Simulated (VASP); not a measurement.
Data:

```
CELL_PARAMETERS angstrom
      4.93617     0.00000     0.00000
      0.00000     4.93617     0.00000
      0.00000     0.00000     4.93617
ATOMIC_POSITIONS crystal
  Ge 0.00000 0.00000 0.00000
  Ge 0.50000 0.50000 0.50000
  Mo 0.25000 0.00000 0.50000
  Mo 0.75000 0.00000 0.50000
  Mo 0.50000 0.75000 0.00000
  Mo 0.50000 0.25000 0.00000
  Mo 0.00000 0.50000 0.75000
  Mo 0.00000 0.50000 0.25000
```

The numbers are results of r2SCAN meta-GGA, VASP's PBE PAW potentials (set 64) (plane waves; VASP), not measurements. Numerical set-up: 400 eV cut-off, 7×7×7 Γ-centred mesh, tetrahedra with Blöchl corrections, potentials Ge_d Mo_sv.

Give the energies of bands 51 to 64 at the high-symmetry points, in eV from the Fermi level.

```
band      Γ      X      M      R
----  -----  -----  -----  -----
51    -2.24  -2.58  -1.38  -1.66
52    -2.24  -2.58  -1.38  -1.66
53    -1.70  -1.91  -1.05  -1.41
54    -1.70  -1.91  -1.02  -1.41
55     1.17   0.11  -0.95  -1.41
56     1.17   0.11  -0.95  -1.41
57     1.17   0.91  -0.74  -1.41
58     1.32   0.91  -0.57  -1.41
59     2.26   1.42  -0.33   1.17
60     2.26   1.42   0.06   1.17
61     2.69   1.66   0.96   1.17
62     2.69   1.66   1.13   1.17
63     2.69   2.20   1.13   1.17
64     2.75   2.20   1.83   1.17
```

It has no gap at this level: it comes out as a metal or semimetal.

The structure comes from a computed database's GeMo3 entry (Pm-3n); how it stands against other phases isn't given here. It was relaxed first.
